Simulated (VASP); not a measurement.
An input for Quantum ESPRESSO's pw.x (written as the equivalent of a VASP run, and not itself run):

```
&CONTROL
  calculation = 'scf'
  pseudo_dir = './pseudo'
  outdir = './out'
  tprnfor = .true.
  tstress = .true.
/
&SYSTEM
  ibrav = 0
  nat = 2
  ntyp = 2
  ecutwfc = 84
  occupations = 'smearing'
  smearing = 'gaussian'
  degauss = 0.003675
  input_dft = 'pbe'
/
&ELECTRONS
  conv_thr = 7.3e-09
  electron_maxstep = 100
/
ATOMIC_SPECIES
  Ba 137.327 Ba.upf
  O 15.999 O.upf
CELL_PARAMETERS angstrom
    -0.0070175    2.8069956    2.8069956
     2.7999782    0.0000000    2.7999782
     2.8069956    2.8069956   -0.0070175
ATOMIC_POSITIONS crystal
  Ba   0.0000000  0.0000000  0.0000000
  O    0.5000000  0.5000000  0.5000000
K_POINTS automatic
  8 8 8 0 0 0
```

Problem. Translate this input to VASP (INCAR, KPOINTS, POSCAR, choice of POTCAR).

Solution. This is not unique; one that fits is 
**INCAR**
```
SYSTEM=BaO
PREC=Accurate; ENCUT=600; LREAL=.FALSE.
LASPH=.TRUE.
EDIFF=1E-7; NELM=100; ALGO=Normal
LMAXMIX=4
ISMEAR=0; SIGMA=0.05
GGA=PE
ISIF=2
LWAVE=.FALSE.; LCHARG=.FALSE.
```

**POSCAR**
```
BaO
1
   -0.0070174891     2.8069956396     2.8069956396
    2.7999781505     0.0000000000     2.7999781505
    2.8069956396     2.8069956396    -0.0070174891
Ba O
1 1
Direct
  0.0000000000   0.0000000000   0.0000000000
  0.5000000000   0.5000000000   0.5000000000
```

### KPOINTS
```
K-points
0
G
 8 8 8
0 0 0
```

POTCAR, in this order: Ba_sv O (PBE.64 set). Program: vasp_std.

The two are equivalent in intent, not identical: the potentials are each code's own (VASP's PAW set, PseudoDojo norm-conserving files in pw.x), so ENCUT and ecutwfc are chosen apart and not converted; conv_thr bounds pw.x's estimated SCF error, while EDIFF bounds the energy change between steps.

The compound is BaO in the rock salt structure. This cell was strained or had an atom moved on purpose.
